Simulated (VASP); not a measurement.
```
CELL_PARAMETERS angstrom
      2.72000     0.00000     0.00000
      0.00000     2.72000     0.00000
      0.00000     0.00000     3.71000
ATOMIC_POSITIONS crystal
  Fe 0.00000 0.00000 0.00000
  Pt 0.50000 0.50000 0.50000
```
Starting moments (μB, in the order of the record's atoms Fe Pt): 3.0 0.0.

The base run (VASP): PBE GGA, plane waves, VASP's PBE PAW potentials (set 64). Run with 400 eV cut-off, 12×12×9 Γ-centred mesh, first-order Methfessel-Paxton smearing of 0.10 eV, potentials Fe Pt.

The base run took about 80 core-seconds. Costs are core time on shared hosts, one run each; read them as rough ratios.

Pressures at a finite cut-off, here 400 eV, hold a Pulay part, which wasn't tested here.

```
setting                                                                             cost over the base run  electronic steps  pressure (GPa)
----------------------------------------------------------------------------------  ----------------------  ----------------  --------------
base run                                                                                         reference                15            4.04
LDAU = .TRUE., LDAUJ = 0 0, LDAUL = 2 -1, LDAUTYPE = 2, LDAUU = 1.0 0                 within a factor of 2                15            6.34
LDAU = .TRUE., LDAUJ = 0 0, LDAUL = 2 -1, LDAUTYPE = 2, LDAUU = 2.0 0                 within a factor of 2                17            8.52
LDAU = .TRUE., LDAUJ = 0 0, LDAUL = 2 -1, LDAUTYPE = 2, LDAUU = 3.0 0                 within a factor of 2                18           10.40
LDAU = .TRUE., LDAUJ = 0 0, LDAUL = 2 -1, LDAUTYPE = 2, LDAUU = 4.0 0                 within a factor of 2                21           14.79
LDAU = .TRUE., LDAUJ = 0 0, LDAUL = 2 -1, LDAUTYPE = 2, LDAUU = 8.0 0                 within a factor of 2                22           15.72
LDAU = .TRUE., LDAUJ = 0 0, LDAUL = 2 -1, LDAUTYPE = 2, LDAUU = 5.0 0, LMAXMIX = 2    within a factor of 2                24           19.14
LDAU = .TRUE., LDAUJ = 0 0, LDAUL = 2 -1, LDAUTYPE = 2, LDAUU = 6.0 0                        about 2 times                33           22.17
LDAU = .TRUE., LDAUJ = 0 0, LDAUL = 2 -1, LDAUTYPE = 2, LDAUU = 5.0 0                        about 3 times                46           18.72
```

Left out are runs that failed, have no time on record or changed the cell.

The compound is FePt in the L1_0 structure. The cell was not relaxed at this level.

The pressures don't trace one smooth effect of U. The drop from 22.17 GPa at U = 6 eV to 15.72 GPa at 8 eV suggests that the runs ended in different electronic states, which weren't compared in energy. LMAXMIX (6 unless listed) only steers the density mixing, so the two runs at U = 5 eV should agree if they reached the same converged state; 18.72 against 19.14 GPa shows that they didn't.
